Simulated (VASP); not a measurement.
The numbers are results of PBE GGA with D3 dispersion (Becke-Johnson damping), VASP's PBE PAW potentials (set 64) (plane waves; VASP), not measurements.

VASP ran on this input.

### INCAR
```
# general
SYSTEM =Au slab of C/Au
PREC   =Normal
ENCUT  =450
LREAL  =Auto
LASPH  =.True.
SYMPREC=1E-4

# electronic loop
EDIFF  =1E-5
NELM   =100
NELMIN =4
ALGO   =Normal
LMAXMIX=6

# smearing
ISMEAR =1
SIGMA  =0.1

# functional
GGA    =PE
IVDW   =12

# ions
IBRION =2
NSW    =70
ISIF   =2
EDIFFG =-0.03

# output
LWAVE  =.True.
LCHARG =.False.

# other
LDIPOL =.True.
IDIPOL =3
DIPOL  =0.5 0.5 0.5
```

### KPOINTS
```
Automatic mesh
0
Gamma
6 6 1
0 0 0
```

**POSCAR**
```
Au slab of C/Au
1
    4.9200000000     0.0000000000     0.0000000000
   -2.4600000000     4.2608450000     0.0000000000
    0.0000000000     0.0000000000    22.0667670000
Au
12
Direct
  0.0000000000   0.0000000000   0.3398780000
  0.3333330000   0.0000000000   0.4466260000
  0.3333330000   0.3333330000   0.5533740000
  0.0000000000   0.0000000000   0.6601220000
  0.3333330000   0.6666670000   0.3398780000
  0.6666670000   0.6666670000   0.4466260000
  0.6666670000   0.0000000000   0.5533740000
  0.3333330000   0.6666670000   0.6601220000
  0.6666670000   0.3333330000   0.3398780000
  0.0000000000   0.3333330000   0.4466260000
  0.0000000000   0.6666670000   0.5533740000
  0.6666670000   0.3333330000   0.6601220000
```

POTCAR, in this order: Au (PBE.64 set). Program: vasp_std.

Question: What will the output report for the number of irreducible k-points (NKPTS), largest plane-wave count, number of space-group operations, FFT grid (NGX, NGY, NGZ)?

Answer: 
```
Property                                       Result
--------------------------------------  -------------
number of irreducible k-points (NKPTS)              7
largest plane-wave count                        10091
number of space-group operations                   12
FFT grid (NGX, NGY, NGZ)                28 × 28 × 120
```

The cell is a thin slab with vacuum, built from Au (fcc).
